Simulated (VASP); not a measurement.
All values below come from LDA (Ceperley-Alder, Perdew-Zunger), VASP's LDA PAW potentials (set 64) (plane waves; VASP).

VASP ran on this input.

POSCAR:
```
KMnF3
1.0
  4.0990260000   0.0000000000   0.0000000000
  0.0000000000   4.0990260000   0.0000000000
  0.0000000000   0.0000000000   4.0990260000
K Mn F
1 1 3
Direct
  0.5000000000   0.5000000000   0.5000000000
  0.0000000000   0.0000000000   0.0000000000
  0.5000000000   0.0000000000   0.0000000000
  0.0000000000   0.5000000000   0.0000000000
  0.0000000000   0.0000000000   0.5000000000
```

**INCAR**
```
SYSTEM = KMnF3
PREC = Accurate; ENCUT = 400; LREAL = .False.
LASPH = .True.
EDIFF = 1E-6; NELM = 100; ALGO = Normal
LMAXMIX = 4
ISMEAR = -1; SIGMA = 0.02
ISPIN = 2
ISIF = 2
LWAVE = .False.; LCHARG = .False.; LORBIT = 11
```

KPOINTS:
```
Regular mesh
0
gamma
  4 4 4
```

POTCAR, in this order: K_sv Mn_pv F (LDA.64 set). Program: vasp_std. The INCAR's line for the spin-polarised start is left out here.

Output of the run:

OSZICAR:
```
       N       E                     dE             d eps       ncg     rms          rms(c)
DAV:   1     0.417334320823E+03    0.41733E+03   -0.20942E+04  1120   0.139E+03
DAV:   2    -0.325684901357E+01   -0.42059E+03   -0.40873E+03  1291   0.446E+02
DAV:   3    -0.313751704752E+02   -0.28118E+02   -0.27947E+02  1182   0.124E+02
DAV:   4    -0.328186729032E+02   -0.14435E+01   -0.14243E+01  1801   0.198E+01
DAV:   5    -0.328339387591E+02   -0.15266E-01   -0.15257E-01  1313   0.190E+00    0.179E+01
DAV:   6    -0.305402974379E+02    0.22936E+01   -0.14976E+01  1282   0.310E+01    0.151E+01
DAV:   7    -0.304630900621E+02    0.77207E-01   -0.10299E+00  1192   0.987E+00    0.102E+01
DAV:   8    -0.304280762272E+02    0.35014E-01   -0.14470E-01  1280   0.303E+00    0.501E+00
DAV:   9    -0.304164113523E+02    0.11665E-01   -0.22679E-02  1394   0.156E+00    0.672E-01
DAV:  10    -0.304168611715E+02   -0.44982E-03   -0.89460E-03  1474   0.708E-01    0.175E-01
DAV:  11    -0.304170330315E+02   -0.17186E-03   -0.37406E-04  1217   0.151E-01    0.956E-02
DAV:  12    -0.304170499339E+02   -0.16902E-04   -0.98217E-05  1405   0.757E-02    0.307E-02
DAV:  13    -0.304170500393E+02   -0.10539E-06   -0.96991E-06  1231   0.230E-02
   1 F= -.30417050E+02 E0= -.30417050E+02  d E =-.850112E-08  mag=     5.0000
```

File OUTCAR:
```
------------------------ aborting loop because EDIFF is reached ----------------------------------------
  FORCE on cell =-STRESS in cart. coord.  units (eV):
  Direction    XX          YY          ZZ          XY          YZ          ZX
  --------------------------------------------------------------------------------------
  Total       -3.3297289     -3.3297289     -3.3297289      0.0000000     -0.0000000     -0.0000000
  in kB      -77.4599914    -77.4599914    -77.4599914      0.0000000     -0.0000000     -0.0000000
  external PRESSURE =     -77.4599914 kB  Pullay stress =       0.0000000 kB
  volume of cell :       68.87
      direct lattice vectors                 reciprocal lattice vectors
     4.099026000  0.000000000  0.000000000     0.243960394  0.000000000  0.000000000
     0.000000000  4.099026000  0.000000000     0.000000000  0.243960394  0.000000000
     0.000000000  0.000000000  4.099026000     0.000000000  0.000000000  0.243960394
 POSITION                                       TOTAL-FORCE (eV/Angst)
 -----------------------------------------------------------------------------------
      2.04951      2.04951      2.04951         0.000000      0.000000      0.000000
      0.00000      0.00000      0.00000         0.000000      0.000000      0.000000
      2.04951      0.00000      0.00000         0.000000      0.000000      0.000000
      0.00000      2.04951      0.00000         0.000000      0.000000      0.000000
      0.00000      0.00000      2.04951         0.000000      0.000000      0.000000
 -----------------------------------------------------------------------------------
    total drift:                                0.000000      0.000000     -0.000000
  FREE ENERGIE OF THE ION-ELECTRON SYSTEM (eV)
  ---------------------------------------------------
  free  energy   TOTEN  =       -30.4170500393 eV

  energy  without entropy=      -30.4170500308  energy(sigma->0) =      -30.41705004

 total charge

# of ion       s       p       d       tot
------------------------------------------
    1        1.951   5.559   0.023   7.533
    2        0.198   6.195   5.016  11.409
    3        1.758   4.367   0.000   6.125
    4        1.758   4.367   0.000   6.125
    5        1.758   4.367   0.000   6.125
--------------------------------------------------
tot          7.424  24.855   5.040  37.319

 magnetization (x)

# of ion       s       p       d       tot
------------------------------------------
    1       -0.000   0.000   0.001   0.000
    2        0.024   0.023   4.472   4.519
    3        0.008   0.074   0.000   0.081
    4        0.008   0.074   0.000   0.081
    5        0.008   0.074   0.000   0.081
--------------------------------------------------
tot          0.047   0.243   4.473   4.763
```
(Selected blocks of OUTCAR.)

At this cut-off the stress carries a Pulay error, which pulls relaxed volumes low. The run has a spin-polarised start. With one Mn per cell, the order is ferromagnetic. Other spin orders were not tried in this run.

The structure comes from a computed database's KMnF3 entry (Pm-3m); how it stands against other phases isn't given here. The lattice was scaled by 0.98 from that entry's, which makes the volume 5.9 % smaller, and the cell was not relaxed at this level.
